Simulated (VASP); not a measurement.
# SrBrF (space group P4/nmm): computed properties

Level of theory: PBEsol GGA, VASP's PBE PAW potentials (set 64) (plane waves; VASP).

```
Quantity                                                                                    Value
-----------------------------------------------  ------------------------------------------------
space group                                                                          P4/nmm (129)
cell                                             a = b = 4.185 Å, c = 7.304 Å, α = β = γ = 90.00°
volume per atom                                                                     21.31 Å³/atom
band gap (over mesh and band path)                                                        5.03 eV
smallest direct gap (over mesh and band path)                                             5.03 eV
band-edge character without spin-orbit coupling                                    direct, Γ to Γ
band gap with spin-orbit coupling                                                         4.86 eV
density                                                                                4.84 g/cm³
```

```
CELL_PARAMETERS angstrom
      4.18453     0.00000     0.00000
      0.00000     4.18453     0.00000
      0.00000     0.00000     7.30359
ATOMIC_POSITIONS crystal
  Sr 0.00000 0.50000 0.81394
  Sr 0.50000 0.00000 0.18606
  Br 0.50000 0.00000 0.64639
  Br 0.00000 0.50000 0.35361
  F  0.50000 0.50000 0.00000
  F  0.00000 0.00000 0.00000
```

The structure comes from a computed database's SrBrF entry (P4/nmm); how it stands against other phases isn't given here. It was relaxed first. Symmetry was kept, so distortions that lower it aren't found.
